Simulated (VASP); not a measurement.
OSZICAR of a VASP run on CaF₂ (fluorite):

### OSZICAR
```
       N       E                     dE             d eps       ncg     rms          rms(c)
DAV:   1     0.208571722520E+03    0.20857E+03   -0.13805E+04   640   0.152E+03
DAV:   2    -0.203706388459E+02   -0.22894E+03   -0.22385E+03   856   0.410E+02
DAV:   3    -0.297363719770E+02   -0.93657E+01   -0.93593E+01   736   0.968E+01
DAV:   4    -0.301258240330E+02   -0.38945E+00   -0.38930E+00  1096   0.142E+01
DAV:   5    -0.301280369022E+02   -0.22129E-02   -0.22129E-02   704   0.116E+00    0.804E+00
DAV:   6    -0.295790593140E+02    0.54898E+00   -0.11271E+02   640   0.132E+02    0.103E+01
DAV:   7    -0.297633778335E+02   -0.18432E+00   -0.16236E+00   848   0.126E+01    0.828E+00
DAV:   8    -0.290831692747E+02    0.68021E+00   -0.69209E+00   736   0.210E+01    0.115E+00
DAV:   9    -0.292505412833E+02   -0.16737E+00   -0.71676E-01   784   0.969E+00    0.124E+00
DAV:  10    -0.295481439172E+02   -0.29760E+00   -0.35029E-01   656   0.740E+00    0.196E-01
DAV:  11    -0.293315733592E+02    0.21657E+00   -0.15030E-01   880   0.440E+00    0.244E-01
DAV:  12    -0.293379131805E+02   -0.63398E-02   -0.90259E-02   872   0.301E+00    0.550E-01
DAV:  13    -0.293409931442E+02   -0.30800E-02   -0.33818E-02   712   0.179E+00    0.456E-02
DAV:  14    -0.293426353151E+02   -0.16422E-02   -0.40137E-03   672   0.683E-01    0.570E-02
DAV:  15    -0.293438327003E+02   -0.11974E-02   -0.40244E-04   656   0.257E-01    0.284E-02
DAV:  16    -0.293438999560E+02   -0.67256E-04   -0.78347E-05   912   0.956E-02    0.995E-03
DAV:  17    -0.293439120668E+02   -0.12111E-04   -0.31275E-05   640   0.521E-02    0.201E-03
DAV:  18    -0.293439140789E+02   -0.20121E-05   -0.31103E-06   928   0.190E-02    0.170E-03
DAV:  19    -0.293439147997E+02   -0.72076E-06   -0.13326E-06   640   0.108E-02    0.543E-04
DAV:  20    -0.293439150776E+02   -0.27791E-06   -0.29200E-07   680   0.510E-03    0.561E-04
DAV:  21    -0.293439151675E+02   -0.89908E-07   -0.13531E-07   536   0.350E-03
   1 F= -.29343915E+02 E0= -.29343915E+02  d E =-.125841E-12
```

Which electronic solver shows in the log?

It is blocked Davidson (ALGO = Normal, or the opening steps of other solvers). The INCAR had ALGO = Normal.

Can the final energy be trusted as converged?

The calculation finished and met its thresholds. It stopped with EDIFF = 1E-7, NELM = 100 (TPSS meta-GGA, plane waves, VASP's PBE PAW potentials (set 64)).

The compound is CaF2 in the fluorite structure. This cell is one point of a volume scan, at 0.97 of the reference volume.
